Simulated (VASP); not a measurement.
A convergence study with VASP on AlN (zinc blende): a few settings are varied, all else stays as given below, so the limit is that of these other settings.

```
CELL_PARAMETERS angstrom
      0.00000     2.19000     2.19000
      2.19000     0.00000     2.19000
      2.19000     2.19000     0.00000
ATOMIC_POSITIONS crystal
  Al 0.00000 0.00000 0.00000
  N  0.25000 0.25000 0.25000
```

These are PBE GGA, VASP's PBE PAW potentials (set 64) (plane waves; VASP) values and carry that method's errors. The last row used: 700 eV cut-off, 18×18×18 Γ-centred mesh, second-order Methfessel-Paxton smearing of 0.40 eV, potentials Al N.

Gaps are read on the run's mesh, which can miss a band edge.

```tsv
setting	E (eV/atom)	pressure (GPa)	gap on the mesh (eV)	irreducible k-points
ISMEAR = -1, SIGMA = 0.01, 6×6×6 mesh	-7.4237	2.76	3.312	16
ISMEAR = -1, SIGMA = 0.1, 6×6×6 mesh	-7.4237	2.76	3.312	16
ISMEAR = 0, SIGMA = 0.01, 6×6×6 mesh	-7.4237	2.76	3.312	16
ISMEAR = 0, SIGMA = 0.2, 6×6×6 mesh	-7.4237	2.76	3.312	16
ISMEAR = 1, SIGMA = 0.05, 6×6×6 mesh	-7.4236	2.76	3.312	16
ISMEAR = 1, SIGMA = 0.2, 6×6×6 mesh	-7.4234	2.76	3.313	16
ISMEAR = 2, SIGMA = 0.05, 6×6×6 mesh	-7.4236	2.76	3.312	16
ISMEAR = 2, SIGMA = 0.2, 6×6×6 mesh	[?]	2.76	3.313	16
ISMEAR = -1, SIGMA = 0.01, 12×12×12 mesh	-7.4246	2.77	3.314	72
ISMEAR = -1, SIGMA = 0.2, 12×12×12 mesh	-7.4246	2.77	3.314	72
ISMEAR = 0, SIGMA = 0.01, 12×12×12 mesh	-7.4246	2.77	3.314	72
ISMEAR = 0, SIGMA = 0.4, 12×12×12 mesh	-7.4246	2.77	3.314	72
ISMEAR = 1, SIGMA = 0.05, 12×12×12 mesh	-7.4246	2.76	3.314	72
ISMEAR = 1, SIGMA = 0.4, 12×12×12 mesh	-7.4243	2.74	3.316	72
ISMEAR = 2, SIGMA = 0.05, 12×12×12 mesh	-7.4246	2.76	3.314	72
ISMEAR = 2, SIGMA = 0.4, 12×12×12 mesh	-7.4244	2.76	3.315	72
ISMEAR = -1, SIGMA = 0.05, 18×18×18 mesh	-7.4246	2.76	3.314	195
ISMEAR = -1, SIGMA = 0.2, 18×18×18 mesh	-7.4246	2.76	3.314	195
ISMEAR = 0, SIGMA = 0.1, 18×18×18 mesh	-7.4246	2.76	3.314	195
ISMEAR = 0, SIGMA = 0.4, 18×18×18 mesh	-7.4246	2.76	3.314	195
ISMEAR = 1, SIGMA = 0.1, 18×18×18 mesh	-7.4246	2.76	3.314	195
ISMEAR = 1, SIGMA = 0.4, 18×18×18 mesh	-7.4242	2.74	3.316	195
ISMEAR = 2, SIGMA = 0.1, 18×18×18 mesh	-7.4246	2.76	3.314	195
ISMEAR = 2, SIGMA = 0.4, 18×18×18 mesh	-7.4243	2.76	3.315	195
```

### Question
Complete the blanks.

### Answer

- ISMEAR = 2, SIGMA = 0.2, 6×6×6 mesh, E (eV/atom): -7.4235

Left out are rungs that failed or repeat a setting and relaxations that didn't move; long series are thinned to 24 rows.

The compound is AlN in the zinc blende structure, a metastable form; wurtzite is the usual one. The cell was not relaxed at this level.
